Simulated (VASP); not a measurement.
ZrO$_{2}$ (monoclinic): the mBJ gap over mesh and path against the volume, with shape and ions relaxed at each volume; LDA's own equilibrium is at 11.394 Å³/atom. VASP (PAW), 520 eV cut-off, 5×5×5 Γ-centred mesh, Gaussian smearing of 0.050 eV, potentials Zr_sv O. mBJ is a potential without an energy functional, so only the levels count. Fit the value as a straight line in ln V.

```csv
V (Å³/atom),mBJ gap over mesh and path (eV)
10.369,5.354
10.711,5.224
11.052,4.896
11.394,4.668
11.736,4.654
```

Task: Fit the rows as the text says and predict the value at 12.078.

Result: The slope against ln V is -6.33 eV, the volume deformation potential of this gap. The line misses the rows by up to 0.092 and gives 4.391 at 12.078. The run gave 4.659, +0.268 from the line, so the form doesn't hold that far.

The compound is ZrO2 in the monoclinic structure.
